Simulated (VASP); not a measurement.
# LuC2 (P6/mmm) in VASP: a series of runs, part 2 of 2

VASP 6.6.1.

## 3. Relaxation of cell and atoms, LDA

This run uses another cell than the first one, of 8.90 Å³/atom.

Contents of INCAR:

```
  PREC = Accurate
  ENCUT = 600
  EDIFF = 1E-6
  ISMEAR = -1
  SIGMA = 0.05
  LREAL = False
  LASPH = True
  NELM = 80
  ALGO = Normal
  ISIF = 3
  LWAVE = False
  LCHARG = False
  GGA = CA
  IBRION = 2
  NSW = 80
  EDIFFG = -0.02
```

Contents of KPOINTS:

```
Automatic mesh
0
Gamma
  8 8 5
```

Contents of POSCAR:

```
LuC2
1.0
    2.8441646959      0.0000000000      0.0000000000
   -1.4220823480      2.4631188792      0.0000000000
    0.0000000000      0.0000000000      3.8112985187
Lu C
1 2
Direct
    0.0000000000      0.0000000000      0.0000000000
    0.3333333333      0.6666666667      0.5000000000
    0.6666666667      0.3333333333      0.5000000000
```

Potentials or basis: VASP PAW PBE potentials, release 64 (Lu, C).

The run is started by

```sh
$ cat potpaw_PBE.64/Lu/POTCAR potpaw_PBE.64/C/POTCAR > POTCAR
$ mpirun -np 1 vasp_std > vasp.out
```

OUTCAR:

```text
PREC = Accurate
   ENCUT = 600
   EDIFF = 1E-6
   ISMEAR = -1
   LREAL = False
   LASPH = True
   NELM = 80
   ISIF = 3
   GGA = CA
   IBRION = 2
   NSW = 80
   EDIFFG = -0.02

 ion  position               nearest neighbor table
   1  0.000  0.000  0.000-   2 2.52   3 2.52   2 2.52   3 2.52   3 2.52   3 2.52   2 2.52   2 2.52
                             3 2.52   3 2.52   2 2.52   2 2.52
   2  0.333  0.667  0.500-   3 1.64   3 1.64   3 1.64   1 2.52   1 2.52   1 2.52   1 2.52   1 2.52
                             1 2.52
   3  0.667  0.333  0.500-   2 1.64   2 1.64   2 1.64   1 2.52   1 2.52   1 2.52   1 2.52   1 2.52
                             1 2.52

  LATTYP: Found a hexagonal cell.
 ALAT       =     2.8441646959
 C/A-ratio  =     1.3400414273

  Lattice vectors:

 A1 = (   2.8441646959,   0.0000000000,   0.0000000000)
 A2 = (  -1.4220823480,   2.4631188792,   0.0000000000)
 A3 = (   0.0000000000,   0.0000000000,   3.8112985187)

Analysis of symmetry for initial positions (statically):
=====================================================================
 Subroutine PRICEL returns:
 Original cell was already a primitive cell.

 Routine SETGRP: Setting up the symmetry group for a
 hexagonal supercell.

 Subroutine GETGRP returns: Found 24 space group operations
 (whereof 24 operations were pure point group operations)
 out of a pool of 24 trial point group operations.

The static configuration has the point symmetry D_6h.

Analysis of symmetry for dynamics (positions and initial velocities):
=====================================================================
 Subroutine PRICEL returns:
 Original cell was already a primitive cell.

 Routine SETGRP: Setting up the symmetry group for a
 hexagonal supercell.

 Subroutine GETGRP returns: Found 24 space group operations
 (whereof 24 operations were pure point group operations)
[... 123 lines left out ...]
     AMIX     =   0.40;   BMIX     =  1.00
     AMIX_MAG =   1.60;   BMIX_MAG =  1.00
  volume/ion in A,a.u.               =       8.90        60.06
  Fermi-wavevector in a.u.,A,eV,Ry     =   1.756879  3.320019 41.996054  3.086623
  Thomas-Fermi vector in A             =   2.826342
   LORBIT       =      0    0 simple, 1 ext, 2 COOP (PROOUT), +10 PAW based schemes
   GGA     = CA    functional components
   LHFCALC =     F    Hartree Fock is set to
   AEXX    =    0.0000 exact exchange contribution
   IVDW    =     0    specifies the selected vdW correction
   LEPSILON=     F    determine dielectric tensor
   LRPA    =     F    only Hartree local field effects (RPA)
 conjugate gradient relaxation of ions
 non-spin polarized calculation
  energy-cutoff  :      600.00
  volume of cell :       26.70
 maximum number of plane-waves:       906
 NGX is ok and might be reduce to    24
   NGX = 11   NGY = 11   NGZ = 15

--------------------------------------- Ionic step        1  -------------------------------------------

 number of electron      33.0000004 magnetization

 Free energy of the ion-electron system (eV)
  ---------------------------------------------------
  ext. energy  EPLUGINS =         0.00000000
  ---------------------------------------------------
  free energy    TOTEN  =       -23.82517518 eV

  energy without entropy =      -23.81615358  energy(sigma->0) =      -23.82066438

------------------------ aborting loop because EDIFF is reached ----------------------------------------

  FORCE on cell =-STRESS in cart. coord.  units (eV):
  Direction    XX          YY          ZZ          XY          YZ          ZX
  --------------------------------------------------------------------------------------
  -------------------------------------------------------------------------------------
  Total        0.2918617      0.2918617      0.5324538     -0.0000000     -0.0000000      0.0000000
  in kB       17.5135644     17.5135644     31.9506330     -0.0000000     -0.0000000      0.0000000
  external PRESSURE =      22.3259206 kB  Pullay stress =       0.0000000 kB
[... 246 lines left out ...]
--------------------------------------- Ionic step        8  -------------------------------------------

 number of electron      33.0000002 magnetization

 Free energy of the ion-electron system (eV)
  ---------------------------------------------------
  ext. energy  EPLUGINS =         0.00000000
  ---------------------------------------------------
  free energy    TOTEN  =       -23.82782125 eV

  energy without entropy =      -23.81901357  energy(sigma->0) =      -23.82341741

 E-fermi :   8.6177     XC(G=0): -14.2676

 val. band max:        8.5429476805   @ k =   0.3750   0.0000   0.4000
 cond. band min:       8.6299041847   @ k =   0.1250  -0.0000   0.4000
 fundamental gap:      0.0869565042
 Fermi energy:         8.6176733028

 k-point     1 :       0.0000    0.0000    0.0000
  band No.  band energies     occupation
      1     -47.6633      2.00000
      2     -19.0366      2.00000
      3     -17.5632      2.00000
      4     -17.5632      2.00000
      5     -11.3105      2.00000
      6       1.2331      2.00000
[... 541 lines left out ...]
     19      12.2353      0.00000
     20      14.2446      0.00000

 [... further k-points ...]
[... 5 lines left out ...]
  --------------------------------------------------------------------------------------
  -------------------------------------------------------------------------------------
  Total       -0.0482559     -0.0482559      0.0487989      0.0000000     -0.0000000      0.0000000
  in kB       -2.8657744     -2.8657744      2.8980207      0.0000000     -0.0000000      0.0000000
  external PRESSURE =      -0.9445094 kB  Pullay stress =       0.0000000 kB
[... 18 lines left out ...]
  FREE ENERGIE OF THE ION-ELECTRON SYSTEM (eV)
  ---------------------------------------------------
  free  energy   TOTEN  =       -23.8278212466 eV

  energy  without entropy=      -23.8190135747  energy(sigma->0) =      -23.82341741

 reached required accuracy - stopping structural energy minimisation
```

OSZICAR:

```text
N       E                     dE             d eps       ncg     rms          rms(c)
DAV:   1     0.149925097153E+03    0.14993E+03   -0.15273E+04  1524   0.594E+03
DAV:   2    -0.795722236413E+01   -0.15788E+03   -0.15065E+03  1240   0.517E+02
DAV:   3    -0.235845028172E+02   -0.15627E+02   -0.15213E+02  1360   0.115E+02
[... 67 lines left out ...]
DAV:   2    -0.238290266003E+02    0.30825E-02   -0.95271E-03  1872   0.240E+00    0.196E-01
DAV:   3    -0.238279945277E+02    0.10321E-02   -0.13502E-03  1944   0.150E+00    0.830E-02
DAV:   4    -0.238278132024E+02    0.18133E-03   -0.64799E-04  1796   0.743E-01    0.140E-02
DAV:   5    -0.238278210015E+02   -0.77991E-05   -0.11019E-04  1548   0.154E-01    0.698E-03
DAV:   6    -0.238278212466E+02   -0.24511E-06   -0.56562E-06  1624   0.429E-02
   8 F= -.23827821E+02 E0= -.23823417E+02  d E =-.332360E-03
```

It took 42 s on 1 thread of Intel Xeon 6975P-C (Granite Rapids), shared host; peak memory 0.16 GiB.

Results:

| Quantity | Value |
| --- | --- |
| Free energy | -23.8278 eV |
| Relaxed volume | 8.99 Å³/atom |
| Relaxed cell | a = 2.849 Å, b = 2.849 Å, c = 3.839 Å, α = 90.00°, β = 90.00°, γ = 120.00° |
| Space group after relaxing (to 0.1 Å) | P6/mmm (No. 191) |
| Energy gained by relaxing | 0.9 meV/atom |
| Ionic steps | 8 |
| Pressure after relaxing | -0.1 GPa |
| Band gap on the k mesh | zero (an odd number of electrons rules out a gap without spin polarisation) |

Step by step:
```
step  energy change (eV)  largest force (eV/Å)  pressure (GPa)  volume (Å³)
   1              0.0000                0.0000            2.23        26.70
   2             -0.0012                0.0000           -1.95        27.18
   3             -0.0023                0.0000           -0.53        26.99
   4             -0.0023                0.0000            0.03        26.95
   5             -0.0023                0.0000           -0.03        26.97
   6             -0.0023                0.0000           -0.01        26.98
   7             -0.0023                0.0000           -0.02        26.98
   8             -0.0026                0.0000           -0.09        26.98
```

Final structure:
```
Lu C
1.0
     2.84881    0.00000    0.00000
    -1.42441    2.46714    0.00000
     0.00000    0.00000    3.83850
Lu C
1 2
Direct
  0.00000 0.00000 0.00000
  0.33333 0.66667 0.50000
  0.66667 0.33333 0.50000
```

Levels at points of the mesh, in eV from the Fermi level:
```
           k point  band 13  band 14  band 15  band 16  band 17  band 18  band 19  band 20
(0.00, 0.00, 0.00)    -5.36    -5.28    -5.20    -4.24     1.07     2.43     2.43     2.94
(0.50, 0.00, 0.00)    -5.30    -5.29    -5.14    -3.92    -1.59     1.41     3.54     6.51
```

Caveat: the PAW data sets were made with another functional, which shifts forces and pressure a little; spin-orbit coupling is left out, which moves the levels of the heavy elements.
